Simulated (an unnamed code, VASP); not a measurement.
## TaTeSe: VASP beside the unnamed code

```
CELL_PARAMETERS angstrom
3.54917 0.00000 0.00000
-1.77458 3.07367 0.00000
0.00000 0.00000 32.00000
ATOMIC_POSITIONS crystal
Ta 0.00000 0.00000 0.50316
Se 0.33333 0.66667 0.55311
Te 0.66667 0.33333 0.44373
```

The cell was built by a generator and needn't be a form met in nature.

Alike in both runs: functional PBE; dispersion D3(BJ); k mesh 15 × 15 × 1; occupations gaussian, width 0.1 eV; no spin polarisation.

The unnamed code relaxed the structure, and its values are those at the end. VASP's run is a single point on that final structure, the one shown.

|  | VASP | unnamed code |
| --- | --- | --- |
| version | VASP 6.6.1 | unnamed code |
| potentials or method | VASP PAW PBE potentials, release 64 (Ta_pv, Se, Te) | scalar-relativistic, plane waves, PAW |
| plane-wave cutoff (eV) | 520 | 420 |
| valence electrons in the cell | 23 | 45 |

VASP gave:

| Item | Value |
| --- | --- |
| gap on the k mesh at the Fermi level (eV) | none |
| rms of the force components (eV/Å) | 0.011 |
| work function, face that differs most (eV) | 4.65 |

Problem. What did the unnamed code give for the same quantities?

Solution. gap on the k mesh at the Fermi level (eV): none; rms of the force components (eV/Å): 0.000; work function, face that differs most (eV): 4.66.

A gap of «none» marks a metal or a gap that the smearing closes. The two sets of potentials don't hold the same shells in valence.

Spin-orbit coupling is left out, which matters for the levels of Ta, Te.
